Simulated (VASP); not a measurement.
PtF2:

```xyz
3
Lattice="0.0000 2.5526 2.5526 2.5526 0.0000 2.5526 2.5526 2.5526 0.0000" Properties=species:S:1:pos:R:3 pbc="T T T"
Pt    0.0000    0.0000    0.0000
F     1.2763    1.2763    1.2763
F     3.8288    3.8288    3.8288
```

The cell comes from a database or a generator and needn't be the stable form of this composition.

Base run:

* Program: VASP 6.6.1
* Functional: PBE
* Potentials or basis: VASP PAW PBE potentials, release 64 (Pt, F)
* Cutoff: 520 eV
* k mesh: 6 × 6 × 6
* Occupations: gaussian, width 0.05 eV
* Spin: collinear spin, ferromagnetic start
* Starting moments: [0.5, 0.0, 0.0] μB
* Fixed moment: 1 μB
* Hubbard terms: Pt d U = 3 eV

Its results: pressure 32.0 GPa; site moments Pt +0.80; F +0.10 μB.

The run is repeated on the same cell with these changes: hubbard terms from Pt d U = 3 eV to none; further incar settings from ALGO = Normal; EDIFF = 1e-07; NBANDS = 23 to ALGO = Normal; EDIFF = 1e-07. What comes out?

Pressure 36.0 GPa; site moments Pt +0.75; F +0.11 μB.

Caveats: the pressure on the cell as given is tens of GPa; the total moment is fixed, so each spin has its own Fermi level.

Wall time of the runs with 3 atoms in the input: PBE single point, 20 s; PBE+U single point, 34 s. They ran on one MPI rank of AMD EPYC 7R43 (Zen 3). Launch command: `mpirun -np 1 vasp_std > vasp.out`. This isn't a like-for-like benchmark. The hosts were shared with other jobs, which can slow a run.
